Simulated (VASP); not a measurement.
# SrIrO6F2 (R-3m) in VASP: single point with PBEsol

Aim: the single point of SrIrO6F2 with PBEsol.

Program: VASP 6.6.1. These are calculated values, not measurements. Logs are shortened: lines on timing, memory, paths and dates and some standing lists are left out, and cuts for length are marked.

## Step 1: Starting point

The structure is trigonal, space group R-3m (No. 166). The conventional cell has a = 5.280 Å, b = 5.280 Å, c = 12.794 Å, α = 90.00°, β = 90.00°, γ = 120.00°. Around Ir (site symmetry -3m) lie 6 O at 1.65 Å. O (site symmetry m) is surrounded by 1 Ir at 1.65 Å. F (site symmetry 3m) is surrounded by 12 O at 2.62 to 2.65 Å. Sr (site symmetry -3m) has 6 O at 2.07 Å as nearest neighbours.

The cell was built by a generator and needn't be a form met in nature.

## Step 2: Single point, PBEsol

INCAR

```
PREC     = Accurate       # precision mode
ENCUT    = 520            # plane-wave cutoff, eV
EDIFF    = 1E-7           # SCF threshold, eV
ISMEAR   = -1             # smearing method
SIGMA    = 0.1            # smearing width, eV
LREAL    = False          # projectors in reciprocal space
LASPH    = True           # aspherical terms in the spheres
NELM     = 60             # most SCF steps
ALGO     = Fast           # electronic algorithm
ISIF     = 2              # what is computed and relaxed
LWAVE    = False          # write WAVECAR
LCHARG   = False          # write CHGCAR
GGA      = PS             # functional
NBANDS   = 46             # bands
```

KPOINTS

```
Automatic mesh
0
Gamma
  7 7 7
```

POSCAR

```
SrIrO6F2
1.0
    5.2421030000      0.0000000000      0.0000000000
    2.5829250000      4.5615950000      0.0000000000
    2.5829250000      1.5057150000      4.3059200000
Ir O F Sr
1 6 2 1
Direct
    0.5000000000      0.5000000000      0.5000000000
    0.7222000000      0.7222000000      0.2747000000
    0.2747000000      0.7222000000      0.7222000000
    0.7222000000      0.2747000000      0.7222000000
    0.2778000000      0.2778000000      0.7253000000
    0.2778000000      0.7253000000      0.2778000000
    0.7253000000      0.2778000000      0.2778000000
    0.2505000000      0.2505000000      0.2505000000
    0.7495000000      0.7495000000      0.7495000000
    0.0000000000      0.0000000000      0.0000000000
```

Potentials or basis: VASP PAW PBE potentials, release 64 (Ir, O, F, Sr_sv).

On the command line:

```
> cat potpaw_PBE.64/Ir/POTCAR potpaw_PBE.64/O/POTCAR potpaw_PBE.64/F/POTCAR potpaw_PBE.64/Sr_sv/POTCAR > POTCAR
> mpirun -np 1 vasp_std > vasp.out
```

OUTCAR:

```text
PREC = Accurate
   ENCUT = 520
   EDIFF = 1E-7
   ISMEAR = -1
   LREAL = False
   LASPH = True
   NELM = 60
   ISIF = 2
   GGA = PS

 ion  position               nearest neighbor table
   1  0.500  0.500  0.500-   2 1.65   5 1.65   4 1.65   6 1.65   3 1.65   7 1.65  10 3.72  10 3.72
                            10 3.72  10 3.72  10 3.72  10 3.72
   2  0.722  0.722  0.275-   1 1.65  10 2.07
   3  0.275  0.722  0.722-   1 1.65  10 2.07
   4  0.722  0.275  0.722-   1 1.65  10 2.07
   5  0.278  0.278  0.725-   1 1.65  10 2.07
   6  0.278  0.725  0.278-   1 1.65  10 2.07
   7  0.725  0.278  0.278-   1 1.65  10 2.07
   8  0.251  0.251  0.251-  10 3.20  10 3.23  10 3.23  10 3.23
   9  0.749  0.749  0.749-  10 3.20  10 3.23  10 3.23  10 3.23
  10  0.000  0.000  0.000-   4 2.07   6 2.07   5 2.07   2 2.07   3 2.07   7 2.07   8 3.20   9 3.20
                             9 3.23   8 3.23   9 3.23   8 3.23   8 3.23   9 3.23   1 3.72   1 3.72

  LATTYP: Found a trigonal (rhomboedric) cell.
 ALAT       =     5.2421030000
 COS(alpha) =     0.4927268098

  Lattice vectors:

 A1 = (   5.2421030000,   0.0000000000,   0.0000000000)
 A2 = (   2.5829250000,   4.5615950000,   0.0000000000)
 A3 = (   2.5829250000,   1.5057150000,   4.3059200000)

Analysis of symmetry for initial positions (statically):
=====================================================================
 Subroutine PRICEL returns:
 Original cell was already a primitive cell.

 Routine SETGRP: Setting up the symmetry group for a
 trigonal (rhombohedral) supercell.

 Subroutine GETGRP returns: Found 12 space group operations
 (whereof 12 operations were pure point group operations)
 out of a pool of 12 trial point group operations.

The static configuration has the point symmetry D_3d.

Analysis of symmetry for dynamics (positions and initial velocities):
=====================================================================
 Subroutine PRICEL returns:
 Original cell was already a primitive cell.

 Routine SETGRP: Setting up the symmetry group for a
 trigonal (rhombohedral) supercell.

 Subroutine GETGRP returns: Found 12 space group operations
 (whereof 12 operations were pure point group operations)
 out of a pool of 12 trial point group operations.

The dynamic configuration has the point symmetry D_3d.

 Subroutine INISYM returns: Found 12 space group operations
 (whereof 12 operations are pure point group operations),
 and found     1 'primitive' translations

----------------------------------------------------------------------------------------

                                     Primitive cell

  volume of cell :     102.9647

  direct lattice vectors                    reciprocal lattice vectors
     5.242103000  0.000000000  0.000000000     0.190763135 -0.108016356 -0.076658420
     2.582925000  4.561595000  0.000000000     0.000000000  0.219221566 -0.076658461
     2.582925000  1.505715000  4.305920000     0.000000000  0.000000000  0.232238407

  length of vectors
     5.242103000  5.242103633  5.242101321     0.232238283  0.232238271  0.232238407

  position of ions in fractional coordinates (direct lattice)
     0.500000000  0.500000000  0.500000000
     0.722200000  0.722200000  0.274700000
     0.274700000  0.722200000  0.722200000
     0.722200000  0.274700000  0.722200000
     0.277800000  0.277800000  0.725300000
     0.277800000  0.725300000  0.277800000
     0.725300000  0.277800000  0.277800000
     0.250500000  0.250500000  0.250500000
     0.749500000  0.749500000  0.749500000
     0.000000000  0.000000000  0.000000000

  ion indices of the primitive-cell ions
   primitive index   ion index
                 1           1
                 2           2
                 3           3
                 4           4
                 5           5
                 6           6
                 7           7
                 8           8
                 9           9
                10          10

----------------------------------------------------------------------------------------

 KPOINTS: Automatic mesh

Automatic generation of k-mesh.
 Grid dimensions read from file:
 generate k-points for:    7    7    7

 Generating k-lattice:

  Cartesian coordinates                     Fractional coordinates (reciprocal lattice)
     0.027251876 -0.015430908 -0.010951203     0.142857143  0.000000000  0.000000000
     0.000000000  0.031317367 -0.010951209     0.000000000  0.142857143 -0.000000000
     0.000000000  0.000000000  0.033176915     0.000000000  0.000000000  0.142857143

  Length of vectors
     0.033176898  0.033176896  0.033176915

  Shift w.r.t. Gamma in fractional coordinates (k-lattice)
     0.000000000  0.000000000  0.000000000

 Subroutine IBZKPT returns following result:
 ===========================================

 Found     44 irreducible k-points:

 Following reciprocal coordinates:
            Coordinates               Weight
  0.000000  0.000000  0.000000      1.000000
  0.142857 -0.000000 -0.000000      6.000000
  0.285714  0.000000  0.000000      6.000000
  0.428571  0.000000 -0.000000      6.000000
  0.142857  0.142857 -0.000000      6.000000
  0.285714  0.142857 -0.000000     12.000000
[... 16 lines left out ...]
  0.285714  0.285714  0.142857      6.000000
  0.428571  0.285714  0.142857     12.000000
 [... further k-points ...]
   k-points           NKPTS =     44   k-points in BZ     NKDIM =     44   number of bands    NBANDS=     46
   number of dos      NEDOS =    301   number of ions     NIONS =     10
   total plane-waves  NPLWV =  64000
   dimension x,y,z NGX =    40 NGY =   40 NGZ =   40
   dimension x,y,z NGXF=    80 NGYF=   80 NGZF=   80
   ions per type =               1   6   2   1
   NGX,Y,Z   is equivalent  to a cutoff of  12.69, 12.69, 12.69 a.u.
   NGXF,Y,Z  is equivalent  to a cutoff of  25.37, 25.37, 25.37 a.u.
 SYSTEM =  unknown system
   PREC   = accura    normal or accurate (medium, high low for compatibility)
   ISTART =      0    job   : 0-new  1-cont  2-samecut
   ICHARG =      2    charge: 1-file 2-atom 10-const
   ISPIN  =      1    spin polarized calculation?
   LNONCOLLINEAR =      F non collinear calculations
   LSORBIT =      F    spin-orbit coupling
   LASPH  =      T    aspherical Exc in radial PAW
   ENCUT  =  520.0 eV  38.22 Ry    6.18 a.u.   9.75  9.75  9.75*2*pi/ulx,y,z
   NELM   =     60;   NELMIN=  2; NELMDL= -5     # of ELM steps
   EDIFF  = 0.1E-06   stopping-criterion for ELM
   LREAL  =      F    real-space projection
   EDIFFG = 0.1E-05   stopping-criterion for IOM
   NSW    =      0    number of steps for IOM
   IBRION =     -1    ionic relax: 0-MD 1-quasi-New 2-CG
   NFREE  =      0    steps in history (QN), initial steepest desc. (CG)
   ISIF   =      2    stress and relaxation
   ISYM   =      2    0-nonsym 1-usesym 2-fastsym
   POTIM  = 0.5000    time-step for ionic-motion
   TEBEG  =    0.0;   TEEND  =   0.0 temperature during run
   PSTRESS=    0.0 pullay stress
   NELECT =      69.0000    total number of electrons
   NUPDOWN=      -1.0000    fix difference up-down
   EMIN   =  10.00;   EMAX   =-10.00  energy-range for DOS
   EFERMI =   0.00;   METHOD = LEGACY
   ISMEAR =    -1;   SIGMA  =   0.10  broadening in eV -4-tet -1-fermi 0-gaus
   EFERMI_NEDOS =   21; number of points for ismear=-14 and -15
   IALGO  =     68    algorithm
   IMIX   =      4    mixing-type and parameters
     AMIX     =   0.40;   BMIX     =  1.00
     AMIX_MAG =   1.60;   BMIX_MAG =  1.00
  volume/ion in A,a.u.               =      10.30        69.48
  Fermi-wavevector in a.u.,A,eV,Ry     =   1.432612  2.707243 27.924269  2.052376
  Thomas-Fermi vector in A             =   2.552220
   LORBIT       =      0    0 simple, 1 ext, 2 COOP (PROOUT), +10 PAW based schemes
   GGA     = PS    functional components
   LHFCALC =     F    Hartree Fock is set to
   AEXX    =    0.0000 exact exchange contribution
   IVDW    =     0    specifies the selected vdW correction
   LEPSILON=     F    determine dielectric tensor
   LRPA    =     F    only Hartree local field effects (RPA)
 non-spin polarized calculation
 RMM-DIIS sequential band-by-band and
  energy-cutoff  :      520.00
  volume of cell :      102.96
 maximum number of plane-waves:      2789
   NGX = 19   NGY = 19   NGZ = 19

 number of electron      69.0000021 magnetization

 Free energy of the ion-electron system (eV)
  ---------------------------------------------------
  ext. energy  EPLUGINS =         0.00000000
  ---------------------------------------------------
  free energy    TOTEN  =       -42.27648901 eV

  energy without entropy =      -41.86060845  energy(sigma->0) =      -42.06854873

 E-fermi :   1.3298     XC(G=0): -11.3418

 val. band max:        1.3265099829   @ k =  -0.2857   0.1429  -0.0000
 cond. band min:       1.3320418504   @ k =   0.1429   0.1429  -0.0000
 fundamental gap:      0.0055318675
 Fermi energy:         1.3298326779

 k-point     1 :       0.0000    0.0000    0.0000
  band No.  band energies     occupation
      1     -28.2724      2.00000
      2     -18.9305      2.00000
      3     -18.2379      2.00000
      4     -18.1209      2.00000
      5     -18.1209      2.00000
      6     -17.6240      2.00000
[... 38 lines left out ...]
     45      13.0001      0.00000
     46      15.6010      0.00000

 k-point     2 :       0.1429   -0.0000   -0.0000
  band No.  band energies     occupation
      1     -28.2703      2.00000
      2     -18.9273      2.00000
      3     -18.2447      2.00000
      4     -18.1656      2.00000
      5     -18.1652      2.00000
      6     -17.7281      2.00000
[... 38 lines left out ...]
     45      12.8935      0.00000
     46      15.7534      0.00000

 k-point     3 :       0.2857    0.0000    0.0000
  band No.  band energies     occupation
      1     -28.2657      2.00000
      2     -18.9118      2.00000
      3     -18.2727      2.00000
      4     -18.2547      2.00000
      5     -18.2509      2.00000
      6     -17.9178      2.00000
[... 38 lines left out ...]
     45      12.8364      0.00000
     46      15.8006      0.00000

 k-point     4 :       0.4286    0.0000   -0.0000
  band No.  band energies     occupation
      1     -28.2620      2.00000
      2     -18.8871      2.00000
      3     -18.3209      2.00000
      4     -18.3179      2.00000
      5     -18.3076      2.00000
      6     -18.0357      2.00000
[... 920 lines left out ...]
     45      12.8288      0.00000
     46      15.9393      0.00000

 k-point    23 :       0.2857    0.2857    0.1429
  band No.  band energies     occupation
      1     -28.2664      2.00000
      2     -18.9001      2.00000
      3     -18.2639      2.00000
      4     -18.2460      2.00000
      5     -18.1624      2.00000
      6     -17.8871      2.00000
[... 38 lines left out ...]
     45      12.8508      0.00000
     46      15.9250      0.00000

 k-point    24 :       0.4286    0.2857    0.1429
  band No.  band energies     occupation
      1     -28.2640      2.00000
      2     -18.8370      2.00000
      3     -18.2776      2.00000
      4     -18.2701      2.00000
      5     -18.1536      2.00000
      6     -18.0087      2.00000
[... 38 lines left out ...]
     45      13.4409      0.00000
     46      16.0803      0.00000

 [... further k-points ...]

------------------------ aborting loop because EDIFF is reached ----------------------------------------

  FORCE on cell =-STRESS in cart. coord.  units (eV):
  Direction    XX          YY          ZZ          XY          YZ          ZX
  --------------------------------------------------------------------------------------
  -------------------------------------------------------------------------------------
  Total       56.7094852     56.5308776     56.4851608      0.1577316      0.0652630      0.1119408
  in kB      882.4255135    879.6462986    878.9349245      2.4543754      1.0155217      1.7418501
  external PRESSURE =     880.3355789 kB  Pullay stress =       0.0000000 kB

 VOLUME and BASIS-vectors are now :
 -----------------------------------------------------------------------------
  energy-cutoff  :      520.00
  volume of cell :      102.96
      direct lattice vectors                 reciprocal lattice vectors
     5.242103000  0.000000000  0.000000000     0.190763135 -0.108016356 -0.076658420
     2.582925000  4.561595000  0.000000000     0.000000000  0.219221566 -0.076658461
     2.582925000  1.505715000  4.305920000     0.000000000  0.000000000  0.232238407

 POSITION                                       TOTAL-FORCE (eV/Angst)
 -----------------------------------------------------------------------------------
      5.20398      3.03365      2.15296        -0.000000      0.000000      0.000000
      6.36076      3.70800      1.18284         4.721939      2.752651     -3.629819
      5.17078      4.38181      3.10974         0.135707      5.349528      3.796516
      6.36076      2.34050      3.10974         4.721939     -2.517765      3.796516
      4.04719      2.35931      3.12308        -4.721939     -2.752651      3.629819
      4.04719      3.72681      1.19618        -4.721939      2.517765     -3.796516
      5.23717      1.68550      1.19618        -0.135707     -5.349528     -3.796516
      2.60719      1.51986      1.07863        -0.010147     -0.005915     -0.004198
      7.80076      4.54745      3.22729         0.010147      0.005915      0.004198
      0.00000      0.00000      0.00000        -0.000000      0.000000      0.000000
 -----------------------------------------------------------------------------------
    total drift:                                0.000000      0.000000      0.000000

  FREE ENERGIE OF THE ION-ELECTRON SYSTEM (eV)
  ---------------------------------------------------
  free  energy   TOTEN  =       -42.2764890137 eV

  energy  without entropy=      -41.8606084460  energy(sigma->0) =      -42.06854873
```

Wall time 4.1 min (1 thread of Intel Xeon Platinum 8559C (Emerald Rapids), shared host); peak memory 0.37 GiB.

Results:

```yaml
Free_energy: -42.2765 eV
Pressure: 88.0 GPa
Largest_force: 6.561 eV/Å
Band_gap_on_the_k_mesh: none (metal or under the smearing width)
```

Forces in eV/Å, atoms in the order of the input:
```
Ir   0.000  0.000  0.000
O    4.722  2.753 -3.630
O    0.136  5.350  3.797
O    4.722 -2.518  3.797
O   -4.722 -2.753  3.630
O   -4.722  2.518 -3.797
O   -0.136 -5.350 -3.797
F   -0.010 -0.006 -0.004
F    0.010  0.006  0.004
Sr   0.000  0.000  0.000
```

Stress tensor (GPa, compression positive):
```
88.24  0.25  0.17
 0.25 87.96  0.10
 0.17  0.10 87.89
```

Caveat: the pressure on the cell as given is tens of GPa; the PAW data sets were made with another functional, which shifts forces and pressure a little; an odd number of electrons without spin polarisation forces a metal; a magnetic or distorted state may lie lower. Spin-orbit coupling is left out, which matters for the levels of Ir.
